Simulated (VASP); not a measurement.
# TaPbO4 (P1) in VASP: relaxation of cell and atoms with PBE

Aim: the relaxation of cell and atoms of TaPbO4 with PBE.

Everything below comes from runs of VASP 6.6.1. Logs are shortened: lines on timing, memory, paths and dates and some standing lists are left out, and cuts for length are marked.

## Step 1: The structure

The typed cell holds 12 atoms: a = 6.713 Å, b = 6.831 Å, c = 6.714 Å, α = 133.56°, β = 133.53°, γ = 67.45°.

The cell was built by a generator and needn't be a form met in nature.

## Step 2: Relaxation of cell and atoms, PBE

File INCAR:

```
PREC     = Normal         # precision mode
ENCUT    = 520            # plane-wave cutoff, eV
EDIFF    = 1E-5           # SCF threshold, eV
ISMEAR   = 0              # smearing method
SIGMA    = 0.15           # smearing width, eV
LREAL    = Auto         
LASPH    = T              # aspherical terms in the spheres
NELM     = 80             # most SCF steps
ALGO     = Fast           # electronic algorithm
ISIF     = 3              # what is computed and relaxed
LWAVE    = F              # write WAVECAR
LCHARG   = F              # write CHGCAR
GGA      = PE             # functional
IBRION   = 2              # ionic algorithm
NSW      = 110            # ionic steps
EDIFFG   = -0.03          # ionic threshold
ISYM     = 0            
KPAR     = 4
```

File KPOINTS:

```
regular mesh
0
Gamma
  6 6 6
```

File POSCAR:

```
TaPbO4
1.0
   -2.5948065600      2.6478899700      5.5969232000
    2.7449526000     -2.6479926500      5.6674934300
    2.5957174100      2.6489035000     -5.5969714300
Ta Pb O
2 2 8
Direct
    0.0212449700      0.0247185400      0.0434928300
    0.7304914800      0.2557922100      0.4846877900
    0.2490776600      0.7630292100      0.5161903300
    0.5020085900      0.4980117100      0.0121055100
    0.1300605300      0.7157003300      0.0300360300
    0.6835806800      0.0677624400      0.9395292600
    0.9102591200      0.8437148800      0.5746182500
    0.2615551500      0.3348032200      0.4148101000
    0.5928406100      0.5265189800      0.4277422600
    0.0752077100      0.1694944100      0.5512682400
    0.8482599200      0.3845234400      0.9118337200
    0.4960902000      0.9189050700      0.0940240900
```

Potentials or basis: VASP PAW PBE potentials, release 64 (Ta_pv, Pb_d, O).

On the command line:

```bash
$ cat potpaw_PBE.64/Ta_pv/POTCAR potpaw_PBE.64/Pb_d/POTCAR potpaw_PBE.64/O/POTCAR > POTCAR
$ mpirun -np 4 vasp_std > vasp.out
```

OUTCAR:

```text
PREC = Normal
   ENCUT = 520
   EDIFF = 1E-5
   ISMEAR = 0
   LREAL = Auto
   LASPH = T
   NELM = 80
   ISIF = 3
   GGA = PE
   IBRION = 2
   NSW = 110
   EDIFFG = -0.03
   ISYM = 0

 ion  position               nearest neighbor table
   1  0.021  0.025  0.043-   8 1.76   6 1.82   5 1.91   7 2.03  10 2.58  11 2.75   4 3.64   4 3.73
                             4 3.79   3 3.83   3 3.84
   2  0.730  0.256  0.485-  12 1.85  11 1.89   9 1.90  10 1.95   6 2.72   8 2.73   5 2.75   3 3.64
                             4 3.71   3 3.72   3 3.80
   3  0.249  0.763  0.516-   7 2.37  12 2.39   9 2.45   6 2.45  10 2.47   8 2.48  11 2.49   5 2.56
                             2 3.64   2 3.72   2 3.80   1 3.83   1 3.84   4 3.84   4 3.86   4 3.88
   4  0.502  0.498  0.012-   9 2.28   7 2.40   5 2.40  10 2.44   8 2.50  12 2.52   6 2.54  11 2.55
                             1 3.64   2 3.71   1 3.73   1 3.79   3 3.84   3 3.86   3 3.88   3 3.93
   5  0.130  0.716  0.030-   1 1.91   4 2.40   3 2.56   2 2.75
   6  0.684  0.068  0.940-   1 1.82   3 2.45   4 2.54   2 2.72
   7  0.910  0.844  0.575-   1 2.03   3 2.37   4 2.40
   8  0.262  0.335  0.415-   1 1.76   3 2.48   4 2.50   2 2.73
   9  0.593  0.527  0.428-   2 1.90   4 2.28   3 2.45
  10  0.075  0.169  0.551-   2 1.95   4 2.44   3 2.47   1 2.58
  11  0.848  0.385  0.912-   2 1.89   3 2.49   4 2.55   1 2.75
  12  0.496  0.919  0.094-   2 1.85   3 2.39   4 2.52

IMPORTANT INFORMATION: All symmetrisations will be switched off!
NOSYMM: (Re-)initialisation of all symmetry stuff for point group C_1.

----------------------------------------------------------------------------------------

                                     Primitive cell

  volume of cell :     159.2983

  direct lattice vectors                    reciprocal lattice vectors
    -2.594806560  2.647889970  5.596923200    -0.001204683  0.188794482  0.088792904
     2.744952600 -2.647992650  5.667493430     0.186102936 -0.000031217  0.086294516
     2.595717410  2.648903500 -5.596971430     0.187243165  0.188761245 -0.002494087

  length of vectors
     6.713411330  6.831333079  6.714203438     0.208636017  0.205136655  0.265889133

  position of ions in fractional coordinates (direct lattice)
     0.021244970  0.024718540  0.043492830
     0.730491480  0.255792210  0.484687790
     0.249077660  0.763029210  0.516190330
     0.502008590  0.498011710  0.012105510
     0.130060530  0.715700330  0.030036030
     0.683580680  0.067762440  0.939529260
     0.910259120  0.843714880  0.574618250
     0.261555150  0.334803220  0.414810100
     0.592840610  0.526518980  0.427742260
     0.075207710  0.169494410  0.551268240
     0.848259920  0.384523440  0.911833720
     0.496090200  0.918905070  0.094024090

  ion indices of the primitive-cell ions
   primitive index   ion index
                 1           1
                 2           2
                 3           3
                 4           4
                 5           5
                 6           6
                 7           7
                 8           8
                 9           9
                10          10
                11          11
                12          12

----------------------------------------------------------------------------------------

 KPOINTS: regular mesh

Automatic generation of k-mesh.
 Grid dimensions read from file:
 generate k-points for:    6    6    6

 Generating k-lattice:

  Cartesian coordinates                     Fractional coordinates (reciprocal lattice)
    -0.000200781  0.031465747  0.014798817     0.166666667  0.000000000  0.000000000
     0.031017156 -0.000005203  0.014382419     0.000000000  0.166666667  0.000000000
     0.031207194  0.031460207 -0.000415681    -0.000000000  0.000000000  0.166666667

  Length of vectors
     0.034772669  0.034189442  0.044314855

  Shift w.r.t. Gamma in fractional coordinates (k-lattice)
     0.000000000  0.000000000  0.000000000

 Subroutine IBZKPT returns following result:
 ===========================================

 Found    112 irreducible k-points:

 Following reciprocal coordinates:
            Coordinates               Weight
  0.000000  0.000000  0.000000      1.000000
  0.166667 -0.000000  0.000000      2.000000
  0.333333  0.000000  0.000000      2.000000
  0.500000 -0.000000  0.000000      1.000000
  0.000000  0.166667  0.000000      2.000000
  0.166667  0.166667  0.000000      2.000000
[... 16 lines left out ...]
  0.333333 -0.000000  0.166667      2.000000
  0.500000 -0.000000  0.166667      2.000000
 [... further k-points ...]
   k-points           NKPTS =    112   k-points in BZ     NKDIM =    112   number of bands    NBANDS=     58
   number of dos      NEDOS =    301   number of ions     NIONS =     12
   total plane-waves  NPLWV =  64000
   dimension x,y,z NGX =    40 NGY =   40 NGZ =   40
   dimension x,y,z NGXF=    80 NGYF=   80 NGZF=   80
   ions per type =               2   2   8
   NGX,Y,Z   is equivalent  to a cutoff of   9.91,  9.73,  9.90 a.u.
   NGXF,Y,Z  is equivalent  to a cutoff of  19.81, 19.47, 19.81 a.u.
 SYSTEM =  unknown system
   PREC   = normal    normal or accurate (medium, high low for compatibility)
   ISTART =      0    job   : 0-new  1-cont  2-samecut
   ICHARG =      2    charge: 1-file 2-atom 10-const
   ISPIN  =      1    spin polarized calculation?
   LNONCOLLINEAR =      F non collinear calculations
   LSORBIT =      F    spin-orbit coupling
   LASPH  =      T    aspherical Exc in radial PAW
   ENCUT  =  520.0 eV  38.22 Ry    6.18 a.u.  12.48 12.70 12.48*2*pi/ulx,y,z
   NELM   =     80;   NELMIN=  2; NELMDL= -5     # of ELM steps
   EDIFF  = 0.1E-04   stopping-criterion for ELM
   LREAL  =      T    real-space projection
   EDIFFG = -.3E-01   stopping-criterion for IOM
   NSW    =    110    number of steps for IOM
   IBRION =      2    ionic relax: 0-MD 1-quasi-New 2-CG
   NFREE  =      1    steps in history (QN), initial steepest desc. (CG)
   ISIF   =      3    stress and relaxation
   ISYM   =      0    0-nonsym 1-usesym 2-fastsym
   POTIM  = 0.5000    time-step for ionic-motion
   TEBEG  =    0.0;   TEEND  =   0.0 temperature during run
   PSTRESS=    0.0 pullay stress
   NELECT =      98.0000    total number of electrons
   NUPDOWN=      -1.0000    fix difference up-down
   EMIN   =  10.00;   EMAX   =-10.00  energy-range for DOS
   EFERMI =   0.00;   METHOD = LEGACY
   ISMEAR =     0;   SIGMA  =   0.15  broadening in eV -4-tet -1-fermi 0-gaus
   EFERMI_NEDOS =   21; number of points for ismear=-14 and -15
   IALGO  =     68    algorithm
   IMIX   =      4    mixing-type and parameters
     AMIX     =   0.40;   BMIX     =  1.00
     AMIX_MAG =   1.60;   BMIX_MAG =  1.00
  volume/ion in A,a.u.               =      13.27        89.58
  Fermi-wavevector in a.u.,A,eV,Ry     =   1.392344  2.631148 26.376547  1.938621
  Thomas-Fermi vector in A             =   2.516096
   LORBIT       =      0    0 simple, 1 ext, 2 COOP (PROOUT), +10 PAW based schemes
   GGA     = PE    functional components
   LHFCALC =     F    Hartree Fock is set to
   AEXX    =    0.0000 exact exchange contribution
   IVDW    =     0    specifies the selected vdW correction
   LEPSILON=     F    determine dielectric tensor
   LRPA    =     F    only Hartree local field effects (RPA)
 conjugate gradient relaxation of ions
 non-spin polarized calculation
 RMM-DIIS sequential band-by-band and
 Gauss-broadening in eV      SIGMA  =   0.15
  energy-cutoff  :      520.00
  volume of cell :      159.30
 maximum number of plane-waves:      4323
   NGX = 25   NGY = 25   NGZ = 25

--------------------------------------- Ionic step        1  -------------------------------------------

 number of electron      98.0000001 magnetization

 Free energy of the ion-electron system (eV)
  ---------------------------------------------------
  ext. energy  EPLUGINS =         0.00000000
  ---------------------------------------------------
  free energy    TOTEN  =       -93.34458649 eV

  energy without entropy =      -93.31513569  energy(sigma->0) =      -93.32986109

------------------------ aborting loop because EDIFF is reached ----------------------------------------

  FORCE on cell =-STRESS in cart. coord.  units (eV):
  Direction    XX          YY          ZZ          XY          YZ          ZX
  --------------------------------------------------------------------------------------
  -------------------------------------------------------------------------------------
  Total        6.1811294      7.1438253      5.5551468      1.7761405      2.7771686      4.6822576
  in kB       62.1680695     71.8505954     55.8721118     17.8639243     27.9319842     47.0928371
  external PRESSURE =      63.2969256 kB  Pullay stress =       0.0000000 kB
[... 119 lines left out ...]
  FREE ENERGIE OF THE ION-ELECTRON SYSTEM (eV)
  ---------------------------------------------------
  free  energy   TOTEN  =       -93.9626192417 eV

  energy  without entropy=      -93.9332250449  energy(sigma->0) =      -93.94792214

[... ionic steps 4 to 36 ...]

--------------------------------------- Ionic step       37  -------------------------------------------

 number of electron      97.9999994 magnetization

------------------------ aborting loop because EDIFF is reached ----------------------------------------

  FORCE on cell =-STRESS in cart. coord.  units (eV):
  Direction    XX          YY          ZZ          XY          YZ          ZX
  --------------------------------------------------------------------------------------
  -------------------------------------------------------------------------------------
  Total       -0.1075014     -0.0594478     -0.0995866      0.0340534      0.0046800      0.0019046
  in kB       -1.0492816     -0.5802476     -0.9720275      0.3323830      0.0456798      0.0185904
  external PRESSURE =      -0.8671856 kB  Pullay stress =       0.0000000 kB
[... 77 lines left out ...]
  energy  without entropy=      -94.2153936114  energy(sigma->0) =      -94.22916324

--------------------------------------- Ionic step       39  -------------------------------------------

 number of electron      97.9999993 magnetization

 Free energy of the ion-electron system (eV)
  ---------------------------------------------------
  ext. energy  EPLUGINS =         0.00000000
  ---------------------------------------------------
  free energy    TOTEN  =       -94.24313226 eV

  energy without entropy =      -94.21555488  energy(sigma->0) =      -94.22934357

 E-fermi :   3.8748     XC(G=0): -10.7757

 val. band max:        3.8622240219   @ k =   0.3333  -0.3333   0.3333
 cond. band min:       3.8821083306   @ k =   0.5000  -0.1667   0.1667
 fundamental gap:      0.0198843087
 Fermi energy:         3.8748354738

 k-point     1 :       0.0000    0.0000    0.0000
  band No.  band energies     occupation
      1     -30.6250      2.00000
      2     -30.5941      2.00000
      3     -30.5855      2.00000
      4     -30.5838      2.00000
      5     -30.5805      2.00000
      6     -30.5707      2.00000
[... 1453 lines left out ...]
     57       9.7801      0.00000
     58       9.9178      0.00000

 [... further k-points ...]

------------------------ aborting loop because EDIFF is reached ----------------------------------------

  FORCE on cell =-STRESS in cart. coord.  units (eV):
  Direction    XX          YY          ZZ          XY          YZ          ZX
  --------------------------------------------------------------------------------------
  -------------------------------------------------------------------------------------
  Total       -0.0114543      0.0470840      0.0213563     -0.0215883     -0.0099884     -0.0219502
  in kB       -0.1118491      0.4597676      0.2085410     -0.2108062     -0.0975349     -0.2143400
  external PRESSURE =       0.1854865 kB  Pullay stress =       0.0000000 kB
[... 27 lines left out ...]
  FREE ENERGIE OF THE ION-ELECTRON SYSTEM (eV)
  ---------------------------------------------------
  free  energy   TOTEN  =       -94.2431322589 eV

  energy  without entropy=      -94.2155548764  energy(sigma->0) =      -94.22934357

 reached required accuracy - stopping structural energy minimisation
```

It took 48 min on 4 MPI ranks of Intel Xeon 6975P-C (Granite Rapids), shared host; peak memory 0.7 GiB.

Results:

- Free energy: -94.2431 eV
- Relaxed volume: 13.67 Å³/atom
- Relaxed cell: a = 6.854 Å, b = 6.871 Å, c = 6.820 Å, α = 134.11°, β = 133.54°, γ = 67.63°
- Space group after relaxing (to 0.05 Å): C2/c (No. 15)
- Energy gained by relaxing: 74.9 meV/atom
- Ionic steps: 39
- Pressure after relaxing: 0.0 GPa
- Largest force after relaxing: 0.029 eV/Å
- Band gap on the k mesh: none (metal or under the smearing width)

Forces in eV/Å, atoms in the order of the input:
```
Ta   0.015 -0.005  0.002
Ta  -0.015  0.001  0.019
Pb   0.014 -0.003 -0.005
Pb   0.000  0.004  0.014
O   -0.025  0.006 -0.013
O    0.015 -0.001 -0.010
O   -0.020  0.003 -0.011
O    0.006  0.003 -0.012
O    0.012  0.001  0.002
O   -0.006 -0.002 -0.009
O    0.005 -0.008  0.018
O   -0.001  0.002  0.005
```

Step by step:
| step | energy change (eV) | largest force (eV/Å) | pressure (GPa) | volume (Å³) |
| --- | --- | --- | --- | --- |
| 1 | 0.0000 | 5.9725 | 6.33 | 159.30 |
| 2 | 0.7446 | 5.3909 | -5.76 | 171.61 |
| 3 | -0.6180 | 1.3906 | -1.31 | 163.56 |
| 4 | -0.6232 | 1.3263 | -0.97 | 163.27 |
| 5 | -0.6241 | 1.3099 | -0.77 | 163.10 |
| 6 | -0.7291 | 2.0098 | 0.79 | 162.75 |
| 7 | -0.7503 | 1.0131 | 0.19 | 162.85 |
| 8 | -0.8367 | 0.7415 | 0.75 | 163.01 |
| 9 | -0.8368 | 0.7771 | 0.77 | 163.01 |
| 10 | -0.8684 | 0.3814 | -0.85 | 164.36 |
| 11 | -0.8691 | 0.3162 | -0.63 | 164.18 |
| 12 | -0.8767 | 0.2845 | 0.31 | 163.49 |
| 13 | -0.8768 | 0.2309 | 0.23 | 163.57 |
| 14 | -0.8835 | 0.1858 | 0.18 | 163.53 |
| 15 | -0.8841 | 0.2738 | 0.16 | 163.52 |
| 16 | -0.8880 | 0.1839 | -0.17 | 163.74 |
| 17 | -0.8881 | 0.1541 | -0.14 | 163.72 |
| 18 | -0.8906 | 0.1152 | 0.20 | 163.60 |
| 19 | -0.8909 | 0.1394 | 0.33 | 163.56 |
| 20 | -0.8930 | 0.0792 | 0.07 | 163.91 |
| 21 | -0.8931 | 0.1141 | -0.02 | 164.00 |
| 22 | -0.8945 | 0.0805 | -0.13 | 164.20 |
| 23 | -0.8946 | 0.1167 | -0.16 | 164.25 |
| 24 | -0.8954 | 0.0727 | 0.07 | 164.16 |
| 25 | -0.8954 | 0.0731 | 0.06 | 164.16 |
| 26 | -0.8963 | 0.0502 | 0.04 | 164.20 |
| 27 | -0.8965 | 0.0683 | 0.00 | 164.22 |
| 28 | -0.8968 | 0.0834 | -0.09 | 164.24 |
| 29 | -0.8968 | 0.0739 | -0.09 | 164.24 |
| 30 | -0.8972 | 0.0495 | 0.00 | 164.14 |
| 31 | -0.8973 | 0.0549 | 0.01 | 164.11 |
| 32 | -0.8976 | 0.0358 | 0.04 | 164.07 |
| 33 | -0.8976 | 0.0444 | 0.07 | 164.06 |
| 34 | -0.8978 | 0.0497 | -0.02 | 164.12 |
| 35 | -0.8979 | 0.0618 | -0.04 | 164.13 |
| 36 | -0.8979 | 0.0907 | -0.10 | 164.16 |
| 37 | -0.8981 | 0.0827 | -0.09 | 164.15 |
| 38 | -0.8983 | 0.0666 | -0.03 | 164.11 |
| 39 | -0.8985 | 0.0290 | 0.02 | 164.08 |

Final structure:
```
Ta Pb O
1.0
    -2.67246    2.71755    5.69610
     2.70014   -2.71090    5.70650
     2.63671    2.67519   -5.69272
Ta Pb O
2 2 8
Direct
  0.99798 0.99817 0.00246
  0.75203 0.25248 0.49830
  0.24834 0.74944 0.49892
  0.50171 0.50136 0.00163
  0.14937 0.72979 0.05956
  0.67016 0.08991 0.94112
  0.91591 0.85027 0.58817
  0.26291 0.32898 0.41340
  0.60049 0.52032 0.44022
  0.07873 0.16037 0.55653
  0.83493 0.40090 0.91334
  0.48810 0.92099 0.08668
```

The run has no spin-orbit coupling, so splittings on Pb, Ta are missing.
